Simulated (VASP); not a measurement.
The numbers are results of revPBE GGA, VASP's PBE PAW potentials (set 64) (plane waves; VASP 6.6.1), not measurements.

A VASP calculation is set up with these files.

**KPOINTS**
```
Automatic mesh
0
gamma
 13 13 13
```

### POSCAR
```
NbC
1
    0.0000000000     2.2540450000     2.2540450000
    2.2540450000     0.0000000000     2.2540450000
    2.2540450000     2.2540450000     0.0000000000
Nb C
1 1
Direct
  0.0000000000   0.0000000000   0.0000000000
  0.5000000000   0.5000000000   0.5000000000
```

### INCAR
```
! general
SYSTEM   =  NbC
PREC     =  Accurate
ENCUT    =  400
LREAL    =  F   ! projection in real space or not
LASPH    =  T   ! aspherical one-centre terms

! electronic loop
EDIFF    =  1E-6   ! SCF stop (eV)
NELM     =  100   ! most electronic steps
ALGO     =  Normal
LMAXMIX  =  4   ! l cut-off of mixed one-centre charges

! smearing
ISMEAR   =  1   ! Methfessel-Paxton
SIGMA    =  0.1

! functional
GGA      =  RE

! ions
ISIF     =  2

! output
LWAVE    =  F
LCHARG   =  F
```

POTCAR, in this order: Nb_sv C (PBE.64 set). Program: vasp_std.

At this cut-off the stress carries a Pulay error, which pulls relaxed volumes low.

Question: What does the run give for the energy per atom (σ→0), pressure, band gap (on the k-mesh)?

Answer: 
```yaml
energy per atom (σ→0): -9.868 eV/atom
band gap (on the k-mesh): none (metal, semimetal or under 0.01 eV)
pressure: -3.45 GPa
```

**OSZICAR**
```
...
DAV:   7    -0.197402521019E+02    0.12279E+00   -0.81189E-01  2668   0.886E+00    0.226E+00
DAV:   8    -0.197377729105E+02    0.24792E-02   -0.11244E-01  2872   0.368E+00    0.562E-01
DAV:   9    -0.197365270569E+02    0.12459E-02   -0.12659E-02  2884   0.105E+00    0.296E-01
DAV:  10    -0.197368890650E+02   -0.36201E-03   -0.98835E-04  2860   0.424E-01    0.597E-02
DAV:  11    -0.197368543233E+02    0.34742E-04   -0.19667E-04  2668   0.997E-02    0.217E-02
DAV:  12    -0.197368545401E+02   -0.21671E-06   -0.14487E-05  3088   0.475E-02    0.439E-03
DAV:  13    -0.197368541601E+02    0.37998E-06   -0.31344E-07  1556   0.635E-03
   1 F= -.19736854E+02 E0= -.19736984E+02  d E =0.390402E-03
```

The structure comes from a computed database's NbC entry; how it stands against other phases isn't given here. The cell was not relaxed at this level. The run is one of a series of settings (GGA = RE against the base run), some of them coarse on purpose. The electron count is odd and the run is not spin-polarised, which forces a metal.
